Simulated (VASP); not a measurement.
Runs of VASP 6.6.1 on LiSi2. It takes space group P6_3/mmc (No. 194, hexagonal). Conventional cell: a = 4.277 Å, b = 4.277 Å, c = 5.680 Å, α = 90.00°, β = 90.00°, γ = 120.00°. Li (site symmetry -6m2) has 12 Si at 2.76 to 2.95 Å and 2 Li at 2.84 Å as nearest neighbours. Around Si (site symmetry 3m) lie 4 Si at 2.45 to 2.50 Å and 3 Li at 2.76 Å. The cell was built by a generator and needn't be a form met in nature.

```csv
task,cell,k mesh,cutoff (eV),gap on the mesh (eV),pressure (GPa),relaxed volume (Å³/atom)
relaxation of cell and atoms,relaxed,12 × 12 × 8,600,none,0.0,(a)
relaxation of cell and atoms,relaxed,6 × 6 × 4,600,none,-0.2,14.98
single point,"P6_3/mmc, 15.0 Å³/atom",6 × 6 × 4,520,none,-,-
single point,"P6_3/mmc, 14.93 Å³/atom",12 × 12 × 8,520,none,-,-
```

Alike in all rows: level PBE; potentials or basis VASP PAW PBE potentials, release 64 (Li_sv, Si); no spin polarisation; smearing gaussian 0.1 eV.

Q: Estimate the missing entries.

A: (a) 14.92.

Caveats: the cutoff is under 1.25 times the usual one of these potentials, so pressure, stress and relaxed cells hold a basis-set (Pulay) error; the volume moved by over 15 % at a fixed basis, so the end points are rough (some runs).

A gap of «none» marks a metal or a gap under the smearing width.

Wall-clock times with 6 atoms in the input: PBE single point (2 runs), 25 s to 2.4 min each; PBE cell relaxation (2 runs), 5.2 to 7.6 min each. They ran on one MPI rank of Intel Xeon 6975P-C (Granite Rapids). Launch command: `mpirun -np 1 vasp_std > vasp.out`. The times give a sense of scale, and aren't a controlled comparison. The hosts were shared, so the times are rough.
